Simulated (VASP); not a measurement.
# TlGaSe2 (P4/mmm) in VASP: a series of runs, part 2 of 2

VASP 6.6.1. The steps go on from the part before.

## Step 3: Single point, r2SCAN

Contents of POSCAR:

```
TlGaSe2
1.0
    4.1665597905      0.0000000000      0.0000000000
    0.0000000000      4.1665597905      0.0000000000
    0.0000000000      0.0000000000      5.5918656613
Tl Se Ga
1 2 1
Direct
    0.0000000000      0.0000000000      0.0000000000
    0.0000000000      0.0000000000      0.5000000000
    0.5000000000      0.5000000000      0.0000000000
    0.5000000000      0.5000000000      0.5000000000
```

Contents of INCAR.step1:

```
SYSTEM = TlGaSe2
  PREC = Accurate
  ENCUT = 520
  ISMEAR = -1
  SIGMA = 0.02
  LREAL = .FALSE.
  LASPH = .TRUE.
  NELM = 100
  NBANDS = 27
  GGA = PE
  ALGO = Normal
  EDIFF = 1E-4
  LWAVE = .TRUE.
  LCHARG = .FALSE.
```

Contents of INCAR.step2:

```
SYSTEM = TlGaSe2
  PREC = Accurate
  ENCUT = 520
  EDIFF = 1E-7
  ISMEAR = -1
  SIGMA = 0.02
  LREAL = .FALSE.
  LASPH = .TRUE.
  NELM = 100
  ALGO = Normal
  ISIF = 2
  LWAVE = .FALSE.
  LCHARG = .FALSE.
  METAGGA = R2SCAN
  LMIXTAU = .TRUE.
  NBANDS = 27
  ISTART = 1
```

Contents of KPOINTS:

```
regular mesh
0
G
  4 4 4
  0 0 0
```

Potentials or basis: VASP PAW PBE potentials, release 64 (Tl_d, Se, Ga_d).

On the command line:

```sh
> cat potpaw_PBE.64/Tl_d/POTCAR potpaw_PBE.64/Se/POTCAR potpaw_PBE.64/Ga_d/POTCAR > POTCAR
> cp INCAR.step1 INCAR
> mpirun -np 1 vasp_std > vasp.out
> cp INCAR.step2 INCAR
> mpirun -np 1 vasp_std > vasp.out
```

OUTCAR:

```text
SYSTEM = TlGaSe2
   PREC = Accurate
   ENCUT = 520
   EDIFF = 1E-7
   ISMEAR = -1
   LREAL = .FALSE.
   LASPH = .TRUE.
   NELM = 100
   ISIF = 2
   METAGGA = R2SCAN
   ISTART = 1

 ion  position               nearest neighbor table
   1  0.000  0.000  0.000-   2 2.80   2 2.80   3 2.95   3 2.95   3 2.95   3 2.95
   2  0.000  0.000  0.500-   1 2.80   1 2.80
   3  0.500  0.500  0.000-   4 2.80   4 2.80   1 2.95   1 2.95   1 2.95   1 2.95
   4  0.500  0.500  0.500-   3 2.80   3 2.80

  LATTYP: Found a simple tetragonal cell.
 ALAT       =     4.1665597905
 C/A-ratio  =     1.3420821835

  Lattice vectors:

 A1 = (   4.1665597905,   0.0000000000,   0.0000000000)
 A2 = (   0.0000000000,   4.1665597905,   0.0000000000)
 A3 = (   0.0000000000,   0.0000000000,   5.5918656613)

Analysis of symmetry for initial positions (statically):
=====================================================================
 Subroutine PRICEL returns:
 Original cell was already a primitive cell.

 Routine SETGRP: Setting up the symmetry group for a
 simple tetragonal supercell.

 Subroutine GETGRP returns: Found 16 space group operations
 (whereof 16 operations were pure point group operations)
 out of a pool of 16 trial point group operations.

The static configuration has the point symmetry D_4h.

Analysis of symmetry for dynamics (positions and initial velocities):
=====================================================================
 Subroutine PRICEL returns:
 Original cell was already a primitive cell.

 Routine SETGRP: Setting up the symmetry group for a
 simple tetragonal supercell.

 Subroutine GETGRP returns: Found 16 space group operations
 (whereof 16 operations were pure point group operations)
 out of a pool of 16 trial point group operations.

The dynamic configuration has the point symmetry D_4h.

 Subroutine INISYM returns: Found 16 space group operations
 (whereof 16 operations are pure point group operations),
 and found     1 'primitive' translations

----------------------------------------------------------------------------------------

                                     Primitive cell

  volume of cell :      97.0760

  direct lattice vectors                    reciprocal lattice vectors
     4.166559791  0.000000000  0.000000000     0.240006156  0.000000000  0.000000000
     0.000000000  4.166559791  0.000000000     0.000000000  0.240006156  0.000000000
     0.000000000  0.000000000  5.591865661     0.000000000  0.000000000  0.178831192

  length of vectors
     4.166559791  4.166559791  5.591865661     0.240006156  0.240006156  0.178831192

  position of ions in fractional coordinates (direct lattice)
     0.000000000  0.000000000  0.000000000
     0.000000000  0.000000000  0.500000000
     0.500000000  0.500000000  0.000000000
     0.500000000  0.500000000  0.500000000

  ion indices of the primitive-cell ions
   primitive index   ion index
                 1           1
                 2           2
                 3           3
                 4           4

----------------------------------------------------------------------------------------

 KPOINTS: regular mesh

Automatic generation of k-mesh.
 Grid dimensions read from file:
 generate k-points for:    4    4    4

 Generating k-lattice:

  Cartesian coordinates                     Fractional coordinates (reciprocal lattice)
     0.060001539  0.000000000  0.000000000     0.250000000  0.000000000  0.000000000
     0.000000000  0.060001539  0.000000000     0.000000000  0.250000000  0.000000000
     0.000000000  0.000000000  0.044707798     0.000000000  0.000000000  0.250000000

  Length of vectors
     0.060001539  0.060001539  0.044707798

  Shift w.r.t. Gamma in fractional coordinates (k-lattice)
     0.000000000  0.000000000  0.000000000

 Subroutine IBZKPT returns following result:
 ===========================================

 Found     18 irreducible k-points:

 Following reciprocal coordinates:
            Coordinates               Weight
  0.000000  0.000000  0.000000      1.000000
  0.250000  0.000000  0.000000      4.000000
  0.500000  0.000000  0.000000      2.000000
  0.250000  0.250000  0.000000      4.000000
  0.500000  0.250000  0.000000      4.000000
  0.500000  0.500000  0.000000      1.000000
[... 10 lines left out ...]
  0.500000  0.250000  0.500000      4.000000
  0.500000  0.500000  0.500000      1.000000
   k-points           NKPTS =     18   k-points in BZ     NKDIM =     18   number of bands    NBANDS=     27
   number of dos      NEDOS =    301   number of ions     NIONS =      4
   total plane-waves  NPLWV =  43008
   dimension x,y,z NGX =    32 NGY =   32 NGZ =   42
   dimension x,y,z NGXF=    64 NGYF=   64 NGZF=   84
   ions per type =               1   2   1
   NGX,Y,Z   is equivalent  to a cutoff of  12.77, 12.77, 12.49 a.u.
   NGXF,Y,Z  is equivalent  to a cutoff of  25.54, 25.54, 24.97 a.u.
 SYSTEM =  TlGaSe2
   PREC   = accura    normal or accurate (medium, high low for compatibility)
   ISTART =      1    job   : 0-new  1-cont  2-samecut
   ICHARG =      0    charge: 1-file 2-atom 10-const
   ISPIN  =      1    spin polarized calculation?
   LNONCOLLINEAR =      F non collinear calculations
   LSORBIT =      F    spin-orbit coupling
   LASPH  =      T    aspherical Exc in radial PAW
   ENCUT  =  520.0 eV  38.22 Ry    6.18 a.u.   7.75  7.75 10.40*2*pi/ulx,y,z
   NELM   =    100;   NELMIN=  2; NELMDL=  0     # of ELM steps
   EDIFF  = 0.1E-06   stopping-criterion for ELM
   LREAL  =      F    real-space projection
   EDIFFG = 0.1E-05   stopping-criterion for IOM
   NSW    =      0    number of steps for IOM
   IBRION =     -1    ionic relax: 0-MD 1-quasi-New 2-CG
   NFREE  =      0    steps in history (QN), initial steepest desc. (CG)
   ISIF   =      2    stress and relaxation
   ISYM   =      2    0-nonsym 1-usesym 2-fastsym
   POTIM  = 0.5000    time-step for ionic-motion
   TEBEG  =    0.0;   TEEND  =   0.0 temperature during run
   PSTRESS=    0.0 pullay stress
   NELECT =      38.0000    total number of electrons
   NUPDOWN=      -1.0000    fix difference up-down
   EMIN   =  10.00;   EMAX   =-10.00  energy-range for DOS
   EFERMI =   0.00;   METHOD = LEGACY
   ISMEAR =    -1;   SIGMA  =   0.02  broadening in eV -4-tet -1-fermi 0-gaus
   EFERMI_NEDOS =   21; number of points for ismear=-14 and -15
   IALGO  =     38    algorithm
   IMIX   =      4    mixing-type and parameters
     AMIX     =   0.40;   BMIX     =  1.00
     AMIX_MAG =   1.60;   BMIX_MAG =  1.00
  volume/ion in A,a.u.               =      24.27       163.78
  Fermi-wavevector in a.u.,A,eV,Ry     =   1.197564  2.263068 19.512923  1.434159
  Thomas-Fermi vector in A             =   2.333476
   LORBIT       =      0    0 simple, 1 ext, 2 COOP (PROOUT), +10 PAW based schemes
   METAGGA = R2SCAN    functional components
   LHFCALC =     F    Hartree Fock is set to
   AEXX    =    0.0000 exact exchange contribution
   IVDW    =     0    specifies the selected vdW correction
   LEPSILON=     F    determine dielectric tensor
   LRPA    =     F    only Hartree local field effects (RPA)
 non-spin polarized calculation
  energy-cutoff  :      520.00
  volume of cell :       97.08
 maximum number of plane-waves:      2636
 NGX is ok and might be reduce to    32
   NGX = 15   NGY = 15   NGZ = 21

 number of electron      37.9999994 magnetization

 Free energy of the ion-electron system (eV)
  ---------------------------------------------------
  ext. energy  EPLUGINS =         0.00000000
  ---------------------------------------------------
  free energy    TOTEN  =       -94.43367833 eV

  energy without entropy =      -94.43127714  energy(sigma->0) =      -94.43247774

 E-fermi :   4.6711     XC(G=0): -10.5131

 val. band max:        4.6322292833   @ k =   0.2500   0.2500   0.2500
 cond. band min:       4.7581934761   @ k =   0.2500   0.0000   0.0000
 fundamental gap:      0.1259641928
 Fermi energy:         4.6710530042

 k-point     1 :       0.0000    0.0000    0.0000
  band No.  band energies     occupation
      1     -10.8264      2.00000
      2     -10.7181      2.00000
      3     -10.7153      2.00000
      4     -10.6917      2.00000
      5     -10.6917      2.00000
      6      -9.9534      2.00000
[... 19 lines left out ...]
     26      12.3653      0.00000
     27      12.6088      0.00000
[... 487 lines left out ...]
      5     -10.6943      2.00000
      6      -9.2964      2.00000
[... 19 lines left out ...]
     26      10.9639      0.00000
     27      14.4795      0.00000

------------------------ aborting loop because EDIFF is reached ----------------------------------------

  FORCE on cell =-STRESS in cart. coord.  units (eV):
  Direction    XX          YY          ZZ          XY          YZ          ZX
  --------------------------------------------------------------------------------------
  -------------------------------------------------------------------------------------
  Total       -0.2342132     -0.2342132      0.3493125      0.0000000      0.0000000     -0.0000000
  in kB       -3.8655382     -3.8655382      5.7651783      0.0000000      0.0000000     -0.0000000
  external PRESSURE =      -0.6552993 kB  Pullay stress =       0.0000000 kB

 VOLUME and BASIS-vectors are now :
 -----------------------------------------------------------------------------
  energy-cutoff  :      520.00
  volume of cell :       97.08
      direct lattice vectors                 reciprocal lattice vectors
     4.166559791  0.000000000  0.000000000     0.240006156  0.000000000  0.000000000
     0.000000000  4.166559791  0.000000000     0.000000000  0.240006156  0.000000000
     0.000000000  0.000000000  5.591865661     0.000000000  0.000000000  0.178831192

 POSITION                                       TOTAL-FORCE (eV/Angst)
 -----------------------------------------------------------------------------------
      0.00000      0.00000      0.00000         0.000000      0.000000      0.000000
      0.00000      0.00000      2.79593         0.000000      0.000000      0.000000
      2.08328      2.08328      0.00000         0.000000      0.000000      0.000000
      2.08328      2.08328      2.79593         0.000000      0.000000      0.000000
 -----------------------------------------------------------------------------------
    total drift:                                0.000000      0.000000     -0.000000

  FREE ENERGIE OF THE ION-ELECTRON SYSTEM (eV)
  ---------------------------------------------------
  free  energy   TOTEN  =       -94.4336783332 eV

  energy  without entropy=      -94.4312771416  energy(sigma->0) =      -94.43247774
```

It took 2.7 min on 1 thread of Intel Xeon Platinum 8259CL at 2.50GHz (Skylake/Cascade Lake), shared host; peak memory 0.23 GiB.

What came out:

- Free energy: -94.4337 eV
- Pressure: -0.1 GPa
- Band gap on the k mesh: zero (bands 19 and 20 overlap by 4.62 eV)

Caveat: the k points lie up to 0.38 Å⁻¹ apart, too coarse for converged energies and pressures of a metal; the PAW data sets were made with another functional, which shifts forces and pressure a little; spin-orbit coupling is left out, which moves the levels of the heavy elements.

## Step 4: Single point, r2SCAN

POSCAR is that of step 3.

Contents of INCAR.step1:

```
  ALGO = Normal
  EDIFF = 1E-4
  ENCUT = 520
  GGA = PE
  ISMEAR = -1
  LASPH = T
  LCHARG = F
  LREAL = F
  LWAVE = T
  NBANDS = 27
  NELM = 100
  PREC = Accurate
  SIGMA = 0.05
```

Contents of INCAR.step2:

```
  ALGO = Normal
  EDIFF = 1E-6
  ENCUT = 520
  ISIF = 2
  ISMEAR = -1
  ISTART = 1
  LASPH = T
  LCHARG = T
  LELF = T
  LMIXTAU = T
  LREAL = F
  LVHAR = T
  LWAVE = F
  METAGGA = R2SCAN
  NBANDS = 27
  NELM = 100
  PREC = Accurate
  SIGMA = 0.05
```

Contents of KPOINTS:

```
k-points
0
Gamma
  4 4 4
```

Potentials or basis: VASP PAW PBE potentials, release 64 (Tl_d, Se, Ga_d).

On the command line:

```sh
> cat potpaw_PBE.64/Tl_d/POTCAR potpaw_PBE.64/Se/POTCAR potpaw_PBE.64/Ga_d/POTCAR > POTCAR
> cp INCAR.step1 INCAR
> mpirun -np 1 vasp_std > vasp.out
> cp INCAR.step2 INCAR
> mpirun -np 1 vasp_std > vasp.out
```

OUTCAR:

```text
EDIFF = 1E-6
   ENCUT = 520
   ISIF = 2
   ISMEAR = -1
   ISTART = 1
   LASPH = T
   LREAL = F
   METAGGA = R2SCAN
   NELM = 100
   PREC = Accurate

 ion  position               nearest neighbor table
   1  0.000  0.000  0.000-   2 2.80   2 2.80   3 2.95   3 2.95   3 2.95   3 2.95
   2  0.000  0.000  0.500-   1 2.80   1 2.80
   3  0.500  0.500  0.000-   4 2.80   4 2.80   1 2.95   1 2.95   1 2.95   1 2.95
   4  0.500  0.500  0.500-   3 2.80   3 2.80

  LATTYP: Found a simple tetragonal cell.
[... 729 lines left out ...]
  FORCE on cell =-STRESS in cart. coord.  units (eV):
  Direction    XX          YY          ZZ          XY          YZ          ZX
  --------------------------------------------------------------------------------------
  -------------------------------------------------------------------------------------
  Total       -0.2492761     -0.2492761      0.4786813      0.0000000      0.0000000     -0.0000000
  in kB       -4.1141421     -4.1141421      7.9003275      0.0000000      0.0000000     -0.0000000
  external PRESSURE =      -0.1093189 kB  Pullay stress =       0.0000000 kB

 VOLUME and BASIS-vectors are now :
 -----------------------------------------------------------------------------
  energy-cutoff  :      520.00
  volume of cell :       97.08
      direct lattice vectors                 reciprocal lattice vectors
     4.166559791  0.000000000  0.000000000     0.240006156  0.000000000  0.000000000
     0.000000000  4.166559791  0.000000000     0.000000000  0.240006156  0.000000000
     0.000000000  0.000000000  5.591865661     0.000000000  0.000000000  0.178831192

 POSITION                                       TOTAL-FORCE (eV/Angst)
 -----------------------------------------------------------------------------------
      0.00000      0.00000      0.00000         0.000000      0.000000      0.000000
      0.00000      0.00000      2.79593         0.000000      0.000000      0.000000
      2.08328      2.08328      0.00000         0.000000      0.000000      0.000000
      2.08328      2.08328      2.79593         0.000000      0.000000      0.000000
 -----------------------------------------------------------------------------------
    total drift:                                0.000000      0.000000     -0.000000

  FREE ENERGIE OF THE ION-ELECTRON SYSTEM (eV)
  ---------------------------------------------------
  free  energy   TOTEN  =       -94.4407099012 eV

  energy  without entropy=      -94.4237389540  energy(sigma->0) =      -94.43222443
```

OUTCAR.step1:

```text
EDIFF = 1E-4
   ENCUT = 520
   GGA = PE
   ISMEAR = -1
   LASPH = T
[... 759 lines left out ...]
      0.00000      0.00000      0.00000         0.000000      0.000000      0.000000
      0.00000      0.00000      2.79593         0.000000      0.000000      0.000000
      2.08328      2.08328      0.00000         0.000000      0.000000      0.000000
      2.08328      2.08328      2.79593         0.000000      0.000000      0.000000
 -----------------------------------------------------------------------------------
    total drift:                                0.000000      0.000000     -0.000000

  FREE ENERGIE OF THE ION-ELECTRON SYSTEM (eV)
  ---------------------------------------------------
  free  energy   TOTEN  =       -13.1506301352 eV

  energy  without entropy=      -13.1312517568  energy(sigma->0) =      -13.14094095
```

Wall time 2.1 min (1 thread of Intel Xeon Platinum 8259CL at 2.50GHz (Skylake/Cascade Lake), shared host); peak memory 0.23 GiB.

What came out:

```yaml
Free_energy: -94.4407 eV
Pressure: 0.0 GPa
Band_gap_on_the_k_mesh: zero (bands 19 and 20 overlap by 4.61 eV)
```

Levels at points of the mesh, in eV from the Fermi level:
| k point | band 17 | band 18 | band 19 | band 20 | band 21 | band 22 |
| --- | --- | --- | --- | --- | --- | --- |
| (0.00, 0.00, 0.00) | -3.27 | -2.28 | -1.78 | -1.78 | 4.27 | 6.26 |
| (0.50, 0.00, 0.00) | -1.96 | -1.63 | 0.25 | 0.48 | 2.90 | 3.24 |
| (0.50, 0.50, 0.00) | -3.73 | -3.71 | -3.09 | -3.09 | 4.52 | 4.52 |
| (0.00, 0.00, 0.50) | -2.58 | -2.58 | -0.25 | 0.12 | 3.90 | 4.74 |
| (0.50, 0.00, 0.50) | -1.48 | -1.17 | 1.52 | 1.71 | 2.07 | 2.38 |
| (0.50, 0.50, 0.50) | -4.27 | -4.27 | 0.34 | 0.91 | 3.35 | 4.47 |

Caveat: the k points lie up to 0.38 Å⁻¹ apart, too coarse for converged energies and pressures of a metal; the PAW data sets were made with another functional, which shifts forces and pressure a little; spin-orbit coupling is left out, which moves the levels of the heavy elements.

## Step 5: Overview

| level | k mesh | smearing | grid for exact exchange (PRECFOCK) | share of exact exchange | screening parameter | gap on the mesh (eV) | pressure (GPa) |
| --- | --- | --- | --- | --- | --- | --- | --- |
| HSE06 | 4 × 4 × 2 | fermi-dirac 0.02 eV | Normal | 0.25 | 0.2079 1/Å | none | 0.7 |
| r2SCAN | 4 × 4 × 4 | fermi-dirac 0.02 eV | - | - | - | none | -0.1 |
| r2SCAN | 4 × 4 × 4 | fermi-dirac 0.05 eV | - | - | - | none | 0.0 |

Alike in all rows: task single point; potentials or basis VASP PAW PBE potentials, release 64 (Tl_d, Se, Ga_d); no spin polarisation; cell as given; cutoff (eV) 520.

Caveats: all runs use coarse meshes; the PAW data sets were made with another functional, which shifts forces and pressure a little; spin-orbit coupling is left out, which moves the levels of the heavy elements.

Absolute energies hang on the potentials; compare differences alone.
